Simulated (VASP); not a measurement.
# Zn2N2O (P1) in VASP: single point with LDA

Aim: the single point of Zn2N2O with LDA.

Program: VASP 6.6.1. These are calculated values, not measurements. Logs are shortened: lines on timing, memory, paths and dates and some standing lists are left out, and cuts for length are marked.

## (1) Starting point

The typed cell holds 10 atoms: a = 5.129 Å, b = 5.243 Å, c = 5.241 Å, α = 116.46°, β = 115.06°, γ = 97.51°.

The cell was built by a generator and needn't be a form met in nature.

## (2) Single point, LDA

Contents of INCAR:

```
SYSTEM = Zn2N2O
PREC = Accurate ; ENCUT = 520
EDIFF = 1E-6 ; ISMEAR = 1
SIGMA = 0.2768 ; LREAL = .False.
LASPH = .True. ; NELM = 100
ALGO = Fast ; ISIF = 2
LWAVE = .False. ; LCHARG = .True.
GGA = CA ; LELF = .True.
LVHAR = .True. ; NBANDS = 51
```

Contents of KPOINTS:

```
regular mesh
0
Gamma
  4 4 5
  0 0 0
```

Contents of POSCAR:

```
Zn2N2O
1.0
   -2.7297202700      2.7308598800      3.3755288500
    2.7607376900     -2.8071224800      3.4622532500
    2.7589067800      2.8363089900     -3.4371788600
N Zn O
4 4 2
Direct
    0.3399260000      0.8354480000      0.1634870000
    0.8945980000      0.7081920000      0.5514930000
    0.6802270000      0.1446310000      0.8434910000
    0.1563640000      0.3500860000      0.5076390000
    0.9001040000      0.3980440000      0.2739440000
    0.4079390000      0.1366940000      0.5048830000
    0.1494100000      0.6568410000      0.7837550000
    0.6149950000      0.8681490000      0.4928750000
    0.2449620000      0.2509940000      0.9933510000
    0.7577110000      0.7635720000      0.0004610000
```

Potentials or basis: VASP PAW LDA potentials, release 64 (N, Zn, O).

Started as:

```console
cat potpaw_LDA.64/N/POTCAR potpaw_LDA.64/Zn/POTCAR potpaw_LDA.64/O/POTCAR > POTCAR
mpirun -np 1 vasp_std > vasp.out
```

OUTCAR:

```text
SYSTEM = Zn2N2O
   PREC = Accurate
   ENCUT = 520
   EDIFF = 1E-6
   ISMEAR = 1
   LREAL = .False.
   LASPH = .True.
   NELM = 100
   ISIF = 2
   GGA = CA

 ion  position               nearest neighbor table
   1  0.340  0.835  0.163-   7 1.50   8 1.62   6 1.62
   2  0.895  0.708  0.551-   7 1.52   5 1.64   8 1.74
   3  0.680  0.145  0.843-   8 1.60   5 1.71   6 1.71
   4  0.156  0.350  0.508-   5 1.51   7 1.63   6 1.82
   5  0.900  0.398  0.274-   4 1.51   2 1.64   3 1.71   7 2.01
   6  0.408  0.137  0.505-   1 1.62   3 1.71   4 1.82   8 1.87   7 2.96
   7  0.149  0.657  0.784-   1 1.50   2 1.52   4 1.63   5 2.01   6 2.96   8 2.98
   8  0.615  0.868  0.493-   3 1.60   1 1.62   2 1.74   6 1.87   7 2.98
   9  0.245  0.251  0.993-
  10  0.758  0.764  0.000-

  LATTYP: Found a triclinic cell.
 ALAT       =    11.0543445905
 B/A-ratio  =     0.6186054414
 C/A-ratio  =     0.4993311491
 COS(alpha) =     0.0090190881
 COS(beta)  =     0.2553955502
 COS(gamma) =     0.9357504781

  Lattice vectors:

 A1 = (  -2.7917551100,   2.8833850800, -10.3000353500)
 A2 = (  -0.0310174200,   0.0762626000,  -6.8377821000)
 A3 = (  -5.5196444700,  -0.0291865100,  -0.0250743900)

Analysis of symmetry for initial positions (statically):
=====================================================================
 Subroutine PRICEL returns:
 Original cell was already a primitive cell.

 Routine SETGRP: Setting up the symmetry group for a
 triclinic supercell.

 Subroutine GETGRP returns: Found  1 space group operations
 (whereof  1 operations were pure point group operations)
 out of a pool of  2 trial point group operations.

The static configuration has the point symmetry C_1 .

Analysis of symmetry for dynamics (positions and initial velocities):
=====================================================================
 Subroutine PRICEL returns:
 Original cell was already a primitive cell.

 Routine SETGRP: Setting up the symmetry group for a
 triclinic supercell.

 Subroutine GETGRP returns: Found  1 space group operations
 (whereof  1 operations were pure point group operations)
 out of a pool of  2 trial point group operations.

The dynamic configuration has the point symmetry C_1 .

 Subroutine INISYM returns: Found  1 space group operations
[... 120 lines left out ...]
   ISYM   =      2    0-nonsym 1-usesym 2-fastsym
   POTIM  = 0.5000    time-step for ionic-motion
   TEBEG  =    0.0;   TEEND  =   0.0 temperature during run
   PSTRESS=    0.0 pullay stress
   NELECT =      80.0000    total number of electrons
   NUPDOWN=      -1.0000    fix difference up-down
   EMIN   =  10.00;   EMAX   =-10.00  energy-range for DOS
   EFERMI =   0.00;   METHOD = LEGACY
   ISMEAR =     1;   SIGMA  =   0.28  broadening in eV -4-tet -1-fermi 0-gaus
   EFERMI_NEDOS =   21; number of points for ismear=-14 and -15
   IALGO  =     68    algorithm
   IMIX   =      4    mixing-type and parameters
     AMIX     =   0.40;   BMIX     =  1.00
     AMIX_MAG =   1.60;   BMIX_MAG =  1.00
  volume/ion in A,a.u.               =      10.50        70.88
  Fermi-wavevector in a.u.,A,eV,Ry     =   1.495040  2.825216 30.410995  2.235145
  Thomas-Fermi vector in A             =   2.607236
   LORBIT       =      0    0 simple, 1 ext, 2 COOP (PROOUT), +10 PAW based schemes
   GGA     = CA    functional components
   LHFCALC =     F    Hartree Fock is set to
   AEXX    =    0.0000 exact exchange contribution
   IVDW    =     0    specifies the selected vdW correction
   LEPSILON=     F    determine dielectric tensor
   LRPA    =     F    only Hartree local field effects (RPA)
 non-spin polarized calculation
 RMM-DIIS sequential band-by-band and
 Methfessel and Paxton  Order N= 1 SIGMA  =   0.28
  energy-cutoff  :      520.00
  volume of cell :      105.04
 maximum number of plane-waves:      2849
 NGX is ok and might be reduce to    40
   NGX = 19   NGY = 19   NGZ = 19

 number of electron      80.0000001 magnetization

 Free energy of the ion-electron system (eV)
  ---------------------------------------------------
  ext. energy  EPLUGINS =         0.00000000
  ---------------------------------------------------
  free energy    TOTEN  =       -28.70905567 eV

  energy without entropy =      -28.69366558  energy(sigma->0) =      -28.70392564

 E-fermi :   1.9778     XC(G=0): -11.7805

 val. band max:        1.9765401206   @ k =  -0.2500   0.2500   0.2000
 cond. band min:       1.9877554936   @ k =   0.0000   0.0000   0.0000
 fundamental gap:      0.0112153730
 Fermi energy:         1.9777724987

 k-point     1 :       0.0000    0.0000    0.0000
  band No.  band energies     occupation
      1     -16.1387      2.00000
      2     -14.1965      2.00000
      3     -14.1291      2.00000
      4     -13.8781      2.00000
      5     -13.5208      2.00000
      6     -13.2116      2.00000
[... 1285 lines left out ...]
     50      12.0362      0.00000
     51      12.3283      0.00000

 [... further k-points ...]

------------------------ aborting loop because EDIFF is reached ----------------------------------------

  FORCE on cell =-STRESS in cart. coord.  units (eV):
  Direction    XX          YY          ZZ          XY          YZ          ZX
  --------------------------------------------------------------------------------------
  -------------------------------------------------------------------------------------
  Total       74.2302216     89.9203869     -0.3271449      6.8576548     -6.5442991      2.6142107
  in kB     1132.2320463   1371.5538151     -4.9899343    104.5996684    -99.8200593     39.8745017
  external PRESSURE =     832.9319757 kB  Pullay stress =       0.0000000 kB

 VOLUME and BASIS-vectors are now :
 -----------------------------------------------------------------------------
  energy-cutoff  :      520.00
  volume of cell :      105.04
      direct lattice vectors                 reciprocal lattice vectors
    -2.729720270  2.730859880  3.375528850    -0.001632116  0.181275050  0.148275437
     2.760737690 -2.807122480  3.462253250     0.180506902  0.000664196  0.145434847
     2.758906780  2.836308990 -3.437178860     0.180220867  0.178692702  0.001175466

 POSITION                                       TOTAL-FORCE (eV/Angst)
 -----------------------------------------------------------------------------------
      1.82960     -0.95321      3.47803         0.883733      1.624132     -0.379074
      1.03465      2.01924      3.57610         7.416957    -12.690688      1.831613
      0.86957      3.84401     -0.10235         6.389091      4.266965     -0.840393
      1.94019      0.88409     -0.00495        -8.924594     14.205622     -1.433584
     -0.60235      2.11769      3.47486        -6.002803    -14.365937      0.920291
      0.65674      2.16231      0.11491        12.808796     -8.483315      1.728146
      3.56783      0.78716      0.08458        -0.953726      5.885049     -0.346928
      2.07776      0.64041      3.38759       -11.545108      9.545246     -1.423731
      2.76481      2.78184     -1.71844        -0.022437     -0.006702      0.130029
      0.04095     -0.07293      5.19977        -0.049909      0.019628     -0.186368
 -----------------------------------------------------------------------------------
    total drift:                               -0.000974     -0.000426      0.000263

  FREE ENERGIE OF THE ION-ELECTRON SYSTEM (eV)
  ---------------------------------------------------
  free  energy   TOTEN  =       -28.7090556669 eV

  energy  without entropy=      -28.6936655802  energy(sigma->0) =      -28.70392564
```

OSZICAR:

```text
N       E                     dE             d eps       ncg     rms          rms(c)
DAV:   1     0.919339782299E+03    0.91934E+03   -0.38099E+04  4308   0.226E+03
DAV:   2     0.109021566022E+03   -0.81032E+03   -0.75971E+03  4396   0.558E+02
DAV:   3    -0.332935738670E+02   -0.14232E+03   -0.13342E+03  4656   0.212E+02
[... 14 lines left out ...]
RMM:  18    -0.287090665436E+02    0.93981E-04   -0.99045E-05  5345   0.520E-02    0.461E-02
RMM:  19    -0.287090706881E+02   -0.41446E-05   -0.20855E-05  5093   0.246E-02    0.536E-02
RMM:  20    -0.287090575898E+02    0.13098E-04   -0.10621E-05  5305   0.189E-02    0.198E-02
RMM:  21    -0.287090557110E+02    0.18789E-05   -0.22075E-06  3672   0.680E-03    0.356E-03
RMM:  22    -0.287090556669E+02    0.44087E-07   -0.36302E-07  2848   0.351E-03
   1 F= -.28709056E+02 E0= -.28703926E+02  d E =-.153901E-01
```

stdout:

```text
POSCAR found type information on POSCAR N ZnO
 POSCAR found :  3 types and      10 ions
 scaLAPACK will be used
 LDA part: xc-table for (Slater(with rela. corr.)+CA(PZ))
 , standard interpolation
 POSCAR, INCAR and KPOINTS ok, starting setup
 FFT: planning ... GRIDC
 FFT: planning ... GRID_SOFT
 FFT: planning ... GRID
 WAVECAR not read
 entering main loop
WARNING in EDDRMM: call to ZHEGV failed, returncode =   8  4     47
```

Wall time 5.5 min (1 thread of Intel Xeon 6975P-C (Granite Rapids), shared host); peak memory 0.3 GiB.

What came out:

* Free energy: -28.7091 eV
* Pressure: 83.3 GPa
* Largest force: 16.838 eV/Å
* Band gap on the k mesh: none (metal or under the smearing width)

Forces in eV/Å, atoms in the order of the input:
```
N     0.884   1.624  -0.379
N     7.417 -12.691   1.832
N     6.389   4.267  -0.840
N    -8.925  14.206  -1.434
Zn   -6.003 -14.366   0.920
Zn   12.809  -8.483   1.728
Zn   -0.954   5.885  -0.347
Zn  -11.545   9.545  -1.424
O    -0.022  -0.007   0.130
O    -0.050   0.020  -0.186
```

Caveat: the k mesh is coarse (spacing up to 0.37 Å⁻¹), so the values aren't converged; the pressure on the cell as given is tens of GPa; forces of over 1 eV/Å show positions far from the minimum, so gaps and moduli don't describe the material at rest.
